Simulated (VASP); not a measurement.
Given:

```
CELL_PARAMETERS angstrom
      4.23923     0.00000     0.00000
     -2.11961     3.67128     0.00000
      0.00000     0.00000    32.44592
ATOMIC_POSITIONS crystal
  F  0.00000 0.00000 0.25997
  F  0.66667 0.33333 0.36665
  F  0.33333 0.66667 0.31331
  F  0.33333 0.66667 0.47333
  F  0.00000 0.00000 0.41999
  F  0.00000 0.00000 0.58001
  F  0.66667 0.33333 0.52667
  F  0.66667 0.33333 0.68669
  F  0.33333 0.66667 0.63335
  F  0.00000 0.00000 0.74003
  Pb 0.66667 0.33333 0.28664
  Pb 0.33333 0.66667 0.39332
  Pb 0.00000 0.00000 0.50000
  Pb 0.66667 0.33333 0.60668
  Pb 0.33333 0.66667 0.71336
```

These are PBE GGA, VASP's PBE PAW potentials (set 64) (plane waves; VASP) values and carry that method's errors. Numerical set-up: PREC = Normal, EDIFF = 1E-5, 450 eV cut-off, 6×6×1 Γ-centred mesh, Gaussian smearing of 0.050 eV, potentials F Pb_d.

The cell is held fixed and only the ions move. At this cut-off the stress carries a Pulay error, so the pressures listed are no measure of the slab's real strain.

Question: The ions are relaxed. Which structure does the run end with?

Answer: 
```
CELL_PARAMETERS angstrom
      4.23923     0.00000     0.00000
     -2.11961     3.67128     0.00000
      0.00000     0.00000    32.44592
ATOMIC_POSITIONS crystal
  F  0.00000 0.00000 0.26435
  F  0.66667 0.33333 0.36304
  F  0.33333 0.66667 0.31488
  F  0.33333 0.66667 0.47323
  F  0.00000 0.00000 0.41841
  F  0.00000 0.00000 0.58159
  F  0.66667 0.33333 0.52677
  F  0.66667 0.33333 0.68512
  F  0.33333 0.66667 0.63696
  F  0.00000 0.00000 0.73565
  Pb 0.66667 0.33333 0.28633
  Pb 0.33333 0.66667 0.39192
  Pb 0.00000 0.00000 0.50000
  Pb 0.66667 0.33333 0.60808
  Pb 0.33333 0.66667 0.71367
```

Question: How much energy does the relaxation gain?

Answer: The energy (σ→0) changes by -5.3 meV/atom, in 12 ionic steps.

| step | E(σ→0) (eV) | max force (eV/Å) | pressure (GPa) | volume (Å³) |
|---|---|---|---|---|
| 1 | -71.3308 | 0.283 | -1.60 | 504.97 |
| 2 | -71.3484 | 0.228 | -1.60 | 504.97 |
| 3 | -71.3671 | 0.283 | -1.63 | 504.97 |
| 4 | -71.3810 | 0.262 | -1.59 | 504.97 |
| 5 | -71.3956 | 0.261 | -1.49 | 504.97 |
| 6 | -71.4045 | 0.100 | -1.41 | 504.97 |
| 7 | -71.4046 | 0.104 | -1.39 | 504.97 |
| 8 | -71.4077 | 0.074 | -1.38 | 504.97 |
| 9 | -71.4091 | 0.068 | -1.37 | 504.97 |
| 10 | -71.4092 | 0.063 | -1.38 | 504.97 |
| 11 | -71.4096 | 0.030 | -1.36 | 504.97 |
| 12 | -71.4098 | 0.015 | -1.36 | 504.97 |

The cell is a thin slab with vacuum, built from PbF2 (fluorite, the β form): (111) face.
